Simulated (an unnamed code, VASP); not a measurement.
# PtS2: VASP beside the unnamed code, part 2 of 2

Aim: how closely do two programs agree when they are given the same cell, functional and k mesh? The cell is generated by rule, not measured, and may not be a known phase. The cell is taken from a series of runs on this material, whose earlier steps may have relaxed or scaled it; both programs get it as it stands.

VASP 6.6.1 and the unnamed code.

So far: The structure; the unnamed code: zone-centre phonons, PBE; VASP: zone-centre phonons, PBE.

**3. VASP: zone-centre phonons, PBE (continued)**

Level of this step: PBE; plane waves and PAW (Pt, S); invented cell (VASP).

Numbers of over 12 decimals in the logs are rounded to 6 here.

From OUTCAR (step 3):

```text
ion  position               nearest neighbor table
   1  0.000  0.500  0.000-   5 2.41   6 2.41   5 2.41   6 2.41   3 2.42   4 2.42
   2  0.500  0.000  0.500-   3 2.41   4 2.41   3 2.41   4 2.41   5 2.42   6 2.42
   3  0.348  0.775  0.000-   2 2.41   2 2.41   1 2.42
   4  0.652  0.225  0.000-   2 2.41   2 2.41   1 2.42
   5  0.775  0.652  0.500-   1 2.41   1 2.41   2 2.42
   6  0.225  0.348  0.500-   1 2.41   1 2.41   2 2.42

  LATTYP: Found a simple tetragonal cell.
 ALAT       =     5.4490876391
 C/A-ratio  =     0.6973987873

 Subroutine GETGRP returns: Found  8 space group operations
 (whereof  4 operations were pure point group operations)

The static configuration has the point symmetry C_2h.
 The point group associated with its full space group is C_4h.

 Found     55 irreducible k-points:

   k-points           NKPTS =     55   k-points in BZ     NKDIM =     55   number of bands    NBANDS=     28

   dimension x,y,z NGX =    40 NGY =   40 NGZ =   28
   dimension x,y,z NGXF=    80 NGYF=   80 NGZF=   56

   ENCUT  =  500.0 eV  36.75 Ry    6.06 a.u.   9.93  9.93  6.93*2*pi/ulx,y,z

   NELECT =      44.0000    total number of electrons

 k-points in reciprocal lattice and weights: Automatic mesh
   0.00000000  0.00000000  0.00000000       0.003
   0.16666667  0.00000000  0.00000000       0.014
   0.33333333  0.00000000  0.00000000       0.014
   0.50000000  0.00000000  0.00000000       0.007
   0.16666667  0.16666667  0.00000000       0.014
   0.33333333  0.16666667  0.00000000       0.014
  -0.33333333  0.16666667  0.00000000       0.014
   0.50000000  0.16666667  0.00000000       0.014
   0.33333333  0.33333333  0.00000000       0.014
[...]
0.50000000  0.33333333  0.50000000       0.014
   0.50000000  0.50000000  0.50000000       0.003

 average (electrostatic) potential at core
       1 -68.8246       2 -68.8246       3 -85.8406       4 -85.8406       5 -85.8406
       6 -85.8406

 Eigenvectors and eigenvalues of the dynamical matrix
 ----------------------------------------------------

   1 f  =   11.621360 THz    73.019159 2PiTHz  387.646844 cm-1    48.062062 meV
             X         Y         Z           dx          dy          dz
      0.000000  2.724544  0.000000    -0.000000    0.000000    0.000000
      2.724544  0.000000  1.900094    -0.000000    0.000000   -0.000000
      1.893617  4.225278  0.000000     0.337996    0.368454   -0.000000
      3.555471  1.223810  0.000000    -0.337996   -0.368454    0.000000
      4.225278  3.555471  1.900094    -0.368454    0.337996    0.000000
      1.223810  1.893617  1.900094     0.368454   -0.337996    0.000000

   2 f  =   10.722082 THz    67.368827 2PiTHz  357.650154 cm-1    44.342948 meV
             X         Y         Z           dx          dy          dz
      0.000000  2.724544  0.000000    -0.000000    0.000000   -0.200356
      2.724544  0.000000  1.900094    -0.000000    0.000000    0.200356
      1.893617  4.225278  0.000000     0.000000    0.000000   -0.479509
      3.555471  1.223810  0.000000     0.000000   -0.000000   -0.479509
      4.225278  3.555471  1.900094     0.000000   -0.000000    0.479509
      1.223810  1.893617  1.900094     0.000000   -0.000000    0.479509

   3 f  =    9.821122 THz    61.707931 2PiTHz  327.597375 cm-1    40.616880 meV
             X         Y         Z           dx          dy          dz
      0.000000  2.724544  0.000000    -0.000000    0.000000   -0.000000
      2.724544  0.000000  1.900094    -0.000000    0.000000   -0.000000
      1.893617  4.225278  0.000000    -0.291354   -0.406340    0.000000
      3.555471  1.223810  0.000000     0.291354    0.406340    0.000000
      4.225278  3.555471  1.900094    -0.406340    0.291354    0.000000
      1.223810  1.893617  1.900094     0.406340   -0.291354    0.000000

   4 f  =    9.808838 THz    61.630750 2PiTHz  327.187634 cm-1    40.566078 meV
             X         Y         Z           dx          dy          dz
      0.000000  2.724544  0.000000    -0.310481    0.119213   -0.000000
      2.724544  0.000000  1.900094    -0.142248    0.022086    0.000000
      1.893617  4.225278  0.000000     0.231272    0.272554    0.000000
      3.555471  1.223810  0.000000     0.231272    0.272554    0.000000
      4.225278  3.555471  1.900094     0.327986   -0.446080   -0.000000
      1.223810  1.893617  1.900094     0.327986   -0.446080   -0.000000

   5 f  =    9.808838 THz    61.630750 2PiTHz  327.187634 cm-1    40.566078 meV
             X         Y         Z           dx          dy          dz
      0.000000  2.724544  0.000000     0.022086    0.142248   -0.000000
      2.724544  0.000000  1.900094     0.119213    0.310481   -0.000000
      1.893617  4.225278  0.000000    -0.446080   -0.327986   -0.000000
      3.555471  1.223810  0.000000    -0.446080   -0.327986    0.000000
      4.225278  3.555471  1.900094     0.272554   -0.231272    0.000000
      1.223810  1.893617  1.900094     0.272554   -0.231272    0.000000

   6 f  =    9.744587 THz    61.227047 2PiTHz  325.044443 cm-1    40.300357 meV
             X         Y         Z           dx          dy          dz
      0.000000  2.724544  0.000000     0.000000   -0.000000   -0.351768
      2.724544  0.000000  1.900094    -0.000000   -0.000000   -0.351768
      1.893617  4.225278  0.000000     0.000000    0.000000    0.433739
      3.555471  1.223810  0.000000    -0.000000   -0.000000    0.433739
      4.225278  3.555471  1.900094     0.000000   -0.000000    0.433739
      1.223810  1.893617  1.900094    -0.000000    0.000000    0.433739

   7 f  =    8.476453 THz    53.259126 2PiTHz  282.744044 cm-1    35.055778 meV
             X         Y         Z           dx          dy          dz
      0.000000  2.724544  0.000000     0.000000   -0.000000    0.000000
      2.724544  0.000000  1.900094     0.000000    0.000000    0.000000
      1.893617  4.225278  0.000000    -0.000000   -0.000000    0.707102
      3.555471  1.223810  0.000000    -0.000000   -0.000000   -0.707102
      4.225278  3.555471  1.900094    -0.000000   -0.000000   -0.002570
      1.223810  1.893617  1.900094    -0.000000   -0.000000    0.002570

   8 f  =    8.476453 THz    53.259126 2PiTHz  282.744044 cm-1    35.055778 meV
             X         Y         Z           dx          dy          dz
      0.000000  2.724544  0.000000    -0.000000   -0.000000   -0.000000
      2.724544  0.000000  1.900094     0.000000    0.000000   -0.000000
      1.893617  4.225278  0.000000     0.000000   -0.000000   -0.002570
      3.555471  1.223810  0.000000     0.000000    0.000000    0.002570
      4.225278  3.555471  1.900094    -0.000000    0.000000   -0.707102
      1.223810  1.893617  1.900094     0.000000    0.000000    0.707102

   9 f  =    5.102450 THz    32.059637 2PiTHz  170.199401 cm-1    21.102027 meV
             X         Y         Z           dx          dy          dz
      0.000000  2.724544  0.000000    -0.000000   -0.000000    0.000000
      2.724544  0.000000  1.900094     0.000000    0.000000    0.000000
      1.893617  4.225278  0.000000     0.406340   -0.291354    0.000000
      3.555471  1.223810  0.000000    -0.406340    0.291354    0.000000
      4.225278  3.555471  1.900094    -0.291354   -0.406340    0.000000
      1.223810  1.893617  1.900094     0.291354    0.406340    0.000000

  10 f  =    5.003356 THz    31.437014 2PiTHz  166.893999 cm-1    20.692209 meV
             X         Y         Z           dx          dy          dz
      0.000000  2.724544  0.000000    -0.318651   -0.104702   -0.000000
      2.724544  0.000000  1.900094    -0.014165    0.414609    0.000000
      1.893617  4.225278  0.000000     0.407776   -0.434135    0.000000
      3.555471  1.223810  0.000000     0.407776   -0.434135   -0.000000
      4.225278  3.555471  1.900094    -0.001842    0.054229    0.000000
      1.223810  1.893617  1.900094    -0.001842    0.054229   -0.000000

  11 f  =    5.003356 THz    31.437014 2PiTHz  166.893999 cm-1    20.692209 meV
             X         Y         Z           dx          dy          dz
      0.000000  2.724544  0.000000     0.414609    0.014165   -0.000000
      2.724544  0.000000  1.900094    -0.104702    0.318651    0.000000
      1.893617  4.225278  0.000000     0.054229    0.001842   -0.000000
      3.555471  1.223810  0.000000     0.054229    0.001842    0.000000
      4.225278  3.555471  1.900094    -0.434135   -0.407776   -0.000000
      1.223810  1.893617  1.900094    -0.434135   -0.407776   -0.000000

  12 f  =    3.254503 THz    20.448645 2PiTHz  108.558532 cm-1    13.459536 meV
             X         Y         Z           dx          dy          dz
      0.000000  2.724544  0.000000     0.499628   -0.119551    0.000000
      2.724544  0.000000  1.900094    -0.750749    0.071300   -0.000000
      1.893617  4.225278  0.000000     0.056258   -0.056784   -0.000000
      3.555471  1.223810  0.000000     0.056258   -0.056784   -0.000000
      4.225278  3.555471  1.900094     0.254069    0.112896    0.000000
      1.223810  1.893617  1.900094     0.254069    0.112896    0.000000

  13 f  =    3.254503 THz    20.448645 2PiTHz  108.558532 cm-1    13.459536 meV
             X         Y         Z           dx          dy          dz
      0.000000  2.724544  0.000000     0.071300    0.750749   -0.000000
      2.724544  0.000000  1.900094    -0.119551   -0.499628    0.000000
      1.893617  4.225278  0.000000     0.112896   -0.254069    0.000000
      3.555471  1.223810  0.000000     0.112896   -0.254069   -0.000000
      4.225278  3.555471  1.900094    -0.056784   -0.056258   -0.000000
      1.223810  1.893617  1.900094    -0.056784   -0.056258   -0.000000
    [... 43 further lines ...]
      4.225278  3.555471  1.900094    -0.239796   -0.068557   -0.000000
      1.223810  1.893617  1.900094    -0.239796   -0.068557   -0.000000

 ELASTIC MODULI CONTR FROM IONIC RELAXATION (kBar)
 Direction    XX          YY          ZZ          XY          YZ          ZX
 --------------------------------------------------------------------------------
 XX         -93.3912     80.6271      0.5621     71.4325     -0.0000     -0.0000
 YY          80.6271    -93.3912      0.5621    -71.7942      0.0000     -0.0000
 ZZ           0.5621      0.5621   -303.5764      0.8214     -0.0000     -0.0000
 XY          71.4325    -71.7942      0.8214   -404.5966      0.0000      0.0000
 YZ          -0.0000      0.0000     -0.0000      0.0000   -222.5447     15.3732
 ZX          -0.0000     -0.0000     -0.0000      0.0000     15.3732   -254.0414
 --------------------------------------------------------------------------------
```

Energies printed during the response cycles are not total energies of the cell.

**4. Side by side**

Known differences besides the PAW data sets themselves: the data sets differ in valence electrons: 60 a cell in the unnamed code, 44 in VASP; the data sets hold 60 valence electrons in the unnamed code (default PAW (the set named soft_2) files) and 44 in VASP; the cutoff is 420 eV in the unnamed code and 500 eV in VASP. Total energies have different zeros and are not compared.

Compared:

```csv
quantity,unnamed code,VASP,difference
mode 4 (cm⁻¹),100.1,99.8,+0.34 %
mode 5 (cm⁻¹),100.8,100.4,+0.43 %
mode 6 to 7 (cm⁻¹),108.6,108.6,+0.08 %
mode 8 to 9 (cm⁻¹),166.6,166.9,-0.15 %
mode 10 (cm⁻¹),169.3,170.2,-0.53 %
mode 11 to 12 (cm⁻¹),283.9,282.7,+0.41 %
mode 13 (cm⁻¹),326.1,325.0,+0.31 %
mode 14 to 15 (cm⁻¹),328.1,327.2,+0.29 %
mode 16 (cm⁻¹),329.1,327.6,+0.47 %
mode 17 (cm⁻¹),358.7,357.7,+0.30 %
mode 18 (cm⁻¹),389.8,387.6,+0.55 %
```

**5. What came out**

* difference in mode 18 (zone-centre phonons, PBE): 0.55 %

The difference in mode 18 is 0.55 % (zone-centre phonons, PBE), within the 3 % picked in this series as the mark of a large difference. How closely two codes agree says nothing of how well the functional describes the real material.

[Lines on the potential files, build, host, timing and source positions are cut from VASP's logs without a mark.]

[Logs are printed without paths, hosts, clocks, repeated set-up lines and the standing remarks that a program may print on its own settings, such as how far it seeks lower states.]

[Hosts, paths, dates, database ids (printed as entryN), source tags and the programs' standing remarks are cut or masked in the printed files.]
